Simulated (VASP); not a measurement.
These are PBEsol GGA, VASP's PBE PAW potentials (set 64) (plane waves; VASP) values and carry that method's errors.

The input files of a VASP run:

File KPOINTS:
```
Automatic mesh
0
Gamma
6 6 5
0 0 0
```

### POSCAR
```
SiO2
1
    2.1967893514    -3.8049521134    -0.0000000000
    2.1967893514     3.8049521134     0.0000000000
    0.0000000000    -0.0000000000     5.1412656033
Si O
3 6
Direct
  0.9999999998   0.4314684012   0.3333330000
  0.5685315991   0.5685315991   0.0000000000
  0.4314684012   0.9999999998   0.6666670000
  0.3208229244   0.3768589154   0.2491187432
  0.6231410853   0.9439640099   0.9157857432
  0.6791770748   0.0560359903   0.4175472568
  0.9439640099   0.6231410853   0.0842142568
  0.3768589154   0.3208229244   0.7508812568
  0.0560359903   0.6791770748   0.5824527432
```

**INCAR**
```
SYSTEM = SiO2
PREC = Accurate; ENCUT = 620; LREAL = F
LASPH = T
EDIFF = 1E-6; NELM = 100; ALGO = Normal
ISMEAR = 0; SIGMA = 0.05
GGA = PS
IBRION = 2; NSW = 40; ISIF = 3
EDIFFG = -0.02; PSTRESS = 200
LWAVE = F; LCHARG = F
```

POTCAR, in this order: Si O (PBE.64 set). Program: vasp_std.

Task: What does the run give for the energy per atom (σ→0, without the pressure–volume term) and band gap (on the k-mesh)?

Result: 
```
Quantity                                  Result
------------------------  ----------------------
energy per atom (σ→0)     -777.9 kJ/mol of atoms
band gap (on the k-mesh)                 6.49 eV
```

**OSZICAR**
```
...
DAV:   7    -0.725971282872E+02    0.89778E-01   -0.94583E-01  1919   0.532E+00    0.456E+00
DAV:   8    -0.725622462557E+02    0.34882E-01   -0.47178E-02  1811   0.187E+00    0.144E+00
DAV:   9    -0.725624838985E+02   -0.23764E-03   -0.11973E-02  1831   0.923E-01    0.306E-01
DAV:  10    -0.725628809914E+02   -0.39709E-03   -0.15526E-03  1816   0.260E-01    0.776E-02
DAV:  11    -0.725628434480E+02    0.37543E-04   -0.42982E-04  1836   0.131E-01    0.245E-02
DAV:  12    -0.725628440022E+02   -0.55419E-06   -0.13911E-05  1821   0.264E-02    0.487E-03
DAV:  13    -0.725628448587E+02   -0.85652E-06   -0.16185E-06  1188   0.903E-03
   1 F= -.61833899E+02 E0= -.61833899E+02  d E =-.618339E+02
```

The compound is SiO2 in the quartz structure. It was relaxed first under an external pressure of 20 GPa. With PSTRESS set, F and E0 in the last line of OSZICAR include the pressure–volume term, so they are enthalpies.
